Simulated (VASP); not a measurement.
These are optB88-vdW, VASP's PBE PAW potentials (set 64) (plane waves; VASP) values and carry that method's errors.

VASP input:

File POSCAR:
```
TlCl
1
    3.9113986529     0.0000000000     0.0000000000
    0.0000000000     3.9113986529     0.0000000000
    0.0000000000     0.0000000000     3.9113986529
Tl Cl
1 1
Direct
  0.0000000000   0.0000000000   0.0000000000
  0.5000000000   0.5000000000   0.5000000000
```

INCAR:
```
AGGAC=0.0
ALGO=Normal
EDIFF=1E-7
ENCUT=520
GGA=BO
ISIF=2
ISMEAR=0
LASPH=.True.
LCHARG=.False.
LMAXMIX=4
LREAL=.False.
LUSE_VDW=.True.
LWAVE=.False.
NELM=100
PARAM1=0.1833333333
PARAM2=0.22
PREC=Accurate
SIGMA=0.05
SYSTEM=TlCl
```

KPOINTS:
```
Regular mesh
0
gamma
7 7 7
0 0 0
```

POTCAR, in this order: Tl_d Cl (PBE.64 set). Program: vasp_std.

The resulting files:

OSZICAR:
```
       N       E                     dE             d eps       ncg     rms          rms(c)
DAV:   1     0.100908683561E+03    0.10091E+03   -0.99940E+03   584   0.125E+03
DAV:   2     0.212992475985E+01   -0.98779E+02   -0.96625E+02   710   0.248E+02
DAV:   3    -0.183702463903E+01   -0.39669E+01   -0.39584E+01   650   0.452E+01
DAV:   4    -0.186368730059E+01   -0.26663E-01   -0.26661E-01   662   0.445E+00
DAV:   5    -0.186409112182E+01   -0.40382E-03   -0.40382E-03   686   0.532E-01    0.289E+00
DAV:   6    -0.141286580104E+01    0.45123E+00   -0.92960E-01   632   0.553E+00    0.179E+00
DAV:   7    -0.138377156548E+01    0.29094E-01   -0.18284E-01   578   0.220E+00    0.116E+00
DAV:   8    -0.138309313375E+01    0.67843E-03   -0.28878E-02   590   0.130E+00    0.211E-01
DAV:   9    -0.138247898712E+01    0.61415E-03   -0.30240E-03   680   0.300E-01    0.116E-01
DAV:  10    -0.138275542605E+01   -0.27644E-03   -0.73347E-04   584   0.174E-01    0.364E-02
DAV:  11    -0.138275475609E+01    0.66996E-06   -0.24692E-05   686   0.403E-02    0.103E-02
DAV:  12    -0.138275554792E+01   -0.79183E-06   -0.27511E-06   628   0.133E-02    0.315E-03
DAV:  13    -0.138275598925E+01   -0.44132E-06   -0.84099E-07   584   0.684E-03    0.141E-03
DAV:  14    -0.138275593584E+01    0.53408E-07   -0.11751E-07   388   0.204E-03
   1 F= -.13827559E+01 E0= -.13827559E+01  d E =-.643904E-18
```

### OUTCAR
```
------------------------ aborting loop because EDIFF is reached ----------------------------------------
  FORCE on cell =-STRESS in cart. coord.  units (eV):
  Direction    XX          YY          ZZ          XY          YZ          ZX
  --------------------------------------------------------------------------------------
  Total       -0.5502530     -0.5502530     -0.5502530      0.0000000      0.0000000      0.0000000
  in kB      -14.7325106    -14.7325106    -14.7325106      0.0000000      0.0000000      0.0000000
  external PRESSURE =     -14.7325106 kB  Pullay stress =       0.0000000 kB
  volume of cell :       59.84
      direct lattice vectors                 reciprocal lattice vectors
     3.911398653  0.000000000  0.000000000     0.255663022  0.000000000  0.000000000
     0.000000000  3.911398653  0.000000000     0.000000000  0.255663022  0.000000000
     0.000000000  0.000000000  3.911398653     0.000000000  0.000000000  0.255663022
  FREE ENERGIE OF THE ION-ELECTRON SYSTEM (eV)
  ---------------------------------------------------
  free  energy   TOTEN  =        -1.3827559358 eV

  energy  without entropy=       -1.3827559358  energy(sigma->0) =       -1.38275594
```
(Selected blocks of OUTCAR.)

The compound is TlCl in the CsCl type structure. This cell is one point of a volume scan, at 1.06 of the reference volume.
